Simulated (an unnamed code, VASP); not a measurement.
**One calculation of PdSeSF, two programs**

```
Pd S Se F
1.0
     3.59500    0.00000    0.00000
    -1.79750    3.11336    0.00000
     0.00000    0.00000   18.09659
Pd S Se F
1 1 1 1
Direct
  0.00000 0.00000 0.29665
  0.33333 0.66667 0.36452
  0.66667 0.33333 0.22104
  0.00000 0.00000 0.41832
```

Alike in both runs: task relaxation of the atoms; functional PBE; dispersion D3(BJ); k mesh 9 × 9 × 1; occupations gaussian, width 0.05 eV; collinear spin.

|  | VASP | unnamed code |
| --- | --- | --- |
| version | VASP 6.6.1 | unnamed code |
| potentials or method | VASP PAW PBE potentials, release 64 (Pd, S, Se, F) | scalar-relativistic, plane waves, PAW |
| plane-wave cutoff (eV) | 520 | 420 |
| valence electrons in the cell | 29 | 47 |

The unnamed code gave:

* gap on the k mesh at the Fermi level, each at its own relaxed structure (eV): none
* net moment per atom (μB): 0.25
* size of the moment on the site where the two differ most (μB): 0.38
* energy change over the relaxation (meV/atom): -92
* work function, face that differs most (eV): 8.82

Estimate VASP's values.

gap on the k mesh at the Fermi level, each at its own relaxed structure (eV): none; net moment per atom (μB): 0.25; size of the moment on the site where the two differ most (μB): 0.35; energy change over the relaxation (meV/atom): -92; work function, face that differs most (eV): 8.81.

Site moments also hang on the region over which each program counts them. A gap of «none» marks a metal or a gap that the smearing closes. The two sets of potentials don't hold the same shells in valence.

How long it took:

- unnamed code: 60 s of wall time on 1 thread of an Intel Xeon Platinum 8488C (Sapphire Rapids), started by `dft run input.yaml --threads 1 --pin off --max-ram 3072MiB --backend cpu --events-out ev --progress --plain --runs-dir out`.

Each run was timed once on a host shared with other jobs, which can slow it. The unnamed code's time covers its whole relaxation, of 5 steps. The unnamed code was a development build. These times show the scale of the cost.
